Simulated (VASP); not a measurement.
VASP ran on this input.

**INCAR**
```
SYSTEM = CoAl
PREC = Accurate
ENCUT = 400
EDIFF = 1E-6
NELM = 40
ALGO = Normal
LREAL = .FALSE.
LASPH = .TRUE.
ISMEAR = 1
SIGMA = 0.1
GGA = PE
LMAXMIX = 4
LWAVE = .FALSE.
LCHARG = .FALSE.
ISIF = 2
```

KPOINTS:
```
Automatic mesh
0
Gamma
9 9 9
0 0 0
```

**POSCAR**
```
CoAl
1
    2.9172000000     0.0000000000     0.0000000000
    0.0000000000     2.9172000000     0.0000000000
    0.0000000000     0.0000000000     2.9172000000
Al Co
1 2
Direct
  0.5000000000   0.5000000000   0.5000000000
  0.0000000000   0.0000000000   0.0000000000
  0.0200000000   0.0200000000   0.0200000000
```

POTCAR, in this order: Al Co (PBE.64 set). Program: vasp_std.

Output

### standard output
```
 POSCAR found type information on POSCAR AlCo
 POSCAR found :  2 types and       3 ions
 Reading from existing POTCAR
 Reading from existing POTCAR
 LDA part: xc-table for (Slater+PW92), standard interpolation

 -----------------------------------------------------------------------------
|                                                                             |
|           W    W    AA    RRRRR   N    N  II  N    N   GGGG   !!!           |
|           W    W   A  A   R    R  NN   N  II  NN   N  G    G  !!!           |
|           W    W  A    A  R    R  N N  N  II  N N  N  G       !!!           |
|           W WW W  AAAAAA  RRRRR   N  N N  II  N  N N  G  GGG   !            |
|           WW  WW  A    A  R   R   N   NN  II  N   NN  G    G                |
|           W    W  A    A  R    R  N    N  II  N    N   GGGG   !!!           |
|                                                                             |
|     The distance between some ions is very small. Please check the          |
|     nearest-neighbor list in the OUTCAR file.                               |
|     I HOPE YOU KNOW WHAT YOU ARE DOING!                                     |
|                                                                             |
 -----------------------------------------------------------------------------

 POSCAR, INCAR and KPOINTS ok, starting setup
 WAVECAR not read

 -----------------------------------------------------------------------------
|                                                                             |
|     EEEEEEE  RRRRRR   RRRRRR   OOOOOOO  RRRRRR      ###     ###     ###     |
|     E        R     R  R     R  O     O  R     R     ###     ###     ###     |
|     E        R     R  R     R  O     O  R     R     ###     ###     ###     |
|     EEEEE    RRRRRR   RRRRRR   O     O  RRRRRR       #       #       #      |
|     E        R   R    R   R    O     O  R   R                               |
|     E        R    R   R    R   O     O  R    R      ###     ###     ###     |
|     EEEEEEE  R     R  R     R  OOOOOOO  R     R     ###     ###     ###     |
|                                                                             |
|     Orbital orthonormalization failed in the inversion of matrix            |
|     LAPACK: Routine ZPOTRF failed! kpoint: 3 spin: 1                        |
|                                                                             |
|     Possible solutions for this issue are:                                  |
|     - Please check whether the atoms are too close to each other.           |
|     - Decreasing POTIM might help during relaxations or MDs.                |
|     - Deleting CHGCAR or WAVECAR if incompatible with the structure.        |
|     - Try calculating without symmetrizing (ISYM = 0 or ISYM = -1).         |
|                                                                             |
|       ---->  I REFUSE TO CONTINUE WITH THIS SICK JOB ... BYE!!! <----       |
|                                                                             |
 -----------------------------------------------------------------------------
```

Q: From input and log, find the fault in this run and mend it.

A: The cause: one atom is typed twice, on or next to the same site. VASP stops with an error: Orbital orthonormalization failed in the inversion of matrix LAPACK: Routine ZPOTRF failed! kpoint: 3 spin: 1 Possible solutions for this issue are: - Please check whether the atoms are too close to each other. - Decreasing POTIM might help during relaxations or MDs. - Deleting CHGCAR or WAVECAR if incompatible with the structure. - Try calculating without symmetrizing (ISYM = 0 or ISYM = -1). ----> I REFUSE TO CONTINUE WITH THIS SICK JOB ... BYE!!! <---- To mend it, correct POSCAR.
POSCAR:
```
CoAl
1
    2.9172000000     0.0000000000     0.0000000000
    0.0000000000     2.9172000000     0.0000000000
    0.0000000000     0.0000000000     2.9172000000
Al Co
1 1
Direct
  0.5000000000   0.5000000000   0.5000000000
  0.0000000000   0.0000000000   0.0000000000
```
The mended run (PBE GGA, plane waves, VASP's PBE PAW potentials (set 64)) converges, and its OSZICAR ends with
```
   1 F= -.11935144E+02 E0= -.11935555E+02  d E =0.123209E-02
```

The run is not spin-polarised, so no magnetic state was tried.
